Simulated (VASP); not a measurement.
VASP runs on ZrS$_{2}$ (space group P-3m1) share one base input (PBE GGA, plane waves, VASP's PBE PAW potentials (set 64)) and change the settings named in each case.

POSCAR:
```
ZrS2
6.0845760
  0.6110463572   0.0000000000   0.0000000000
 -0.3055231786   0.5291816554   0.0000000000
  0.0000000000   0.0000000000   1.0000000000
Zr S
1 2
Direct
  0.0000000000   0.0000000000   0.0000000000
  0.6666670000   0.3333330000   0.7620900000
  0.3333330000   0.6666670000   0.2379100000
```

**INCAR**
```
! general
SYSTEM   =  ZrS2
PREC     =  Accurate
ENCUT    =  300
LREAL    =  F   ! projection in real space or not
LASPH    =  T   ! aspherical one-centre terms

! electronic loop
EDIFF    =  1E-6   ! SCF stop (eV)
NELM     =  100   ! most electronic steps
ALGO     =  Normal
LMAXMIX  =  4   ! l cut-off of mixed one-centre charges

! smearing
ISMEAR   =  0
SIGMA    =  0.01   ! width (eV)

! functional
GGA      =  PE   ! PBE

! ions
ISIF     =  2

! output
LWAVE    =  F
LCHARG   =  F
```

### KPOINTS
```
Automatic
0
gamma
  5 5 3
0 0 0
```

POTCAR, in this order: Zr_sv S (PBE.64 set). Program: vasp_std.

```tsv
change	E(σ→0) (eV/atom)	pressure (GPa)	largest force (eV/Å)
base run	-7.1305	-1.55	0.180
EDIFF = 1E-8, LEPSILON = .TRUE., KPOINTS 8×8×5 Γ-centred mesh	-7.1376	-1.67	0.167
EDIFF = 1E-8, LEPSILON = .TRUE.	-7.1305	-1.55	0.180
EDIFF = 1E-8, LEPSILON = .TRUE., KPOINTS 3×3×2 Γ-centred mesh	-7.0857	-1.11	0.271
```
 Energies of different potentials or functionals have different zeros.  At 300 eV the pressure can carry a Pulay error.

Left out are runs that ran out of time, are held back, or changed the cell or the kind of run, fixed moments of cells without a moment, rows past the twelfth, gaps on odd meshes, pressures of charged cells and columns that move by less than the noise.

The structure comes from a computed database's ZrS2 entry; how it stands against other phases isn't given here. The cell was not relaxed at this level, forces remain on its atoms, its lattice was scaled by up to 2.5 %.
